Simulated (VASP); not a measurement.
Here is the system:

```
MgS
1.0
    0.00000     2.61163     2.61163
    2.61163     0.00000     2.61163
    2.61163     2.61163     0.00000
Mg S
1 1
Direct
  0.00000   0.00000   0.00000
  0.50000   0.50000   0.50000
```

Method: PBE GGA, VASP's PBE PAW potentials (set 64) (plane waves; VASP). Numerical set-up: 480 eV cut-off, 8×8×8 Γ-centred mesh, Gaussian smearing of 0.050 eV, potentials Mg S.

Stress in GPa, positive for a compressed cell; the cube axes lie along x, y and z, and the ions stay on their sites.

```json
[
 {"strain": "none", "σxx": "-0.02", "σyy": "-0.02", "σzz": "-0.02"},
 {"strain": "εxx = +0.5 %", "σxx": "-0.70", "σyy": "-0.23", "σzz": "-0.23"},
 {"strain": "εxx = -1.5 %, εyy = -1.5 %", "σxx": "2.99", "σyy": "2.99", "σzz": "1.27"},
 {"strain": "εxx = +1.0 %", "σxx": "-1.34", "σyy": "-0.43", "σzz": "-0.43"}
]
```

### Question
Fit C11 and C12 to these rows, and predict the stress for εxx = -1.5 %, εyy = -1.5 %, εzz = -1.5 %.

### Answer
Least squares on Δσ_i = −C11 ε_i − C12 (ε_j + ε_k) over all components shown gives C11 = 151 GPa and C12 = 45 GPa, and so σxx, σyy, σzz = 3.58, 3.58, 3.58 GPa. The run gave 3.70, 3.70, 3.70 GPa; the difference holds the non-linear terms and numerical noise.

Left out are shears, moved atoms, failed runs and, from the fit, strains over 2.5 %.

The compound is MgS in the rock salt structure.
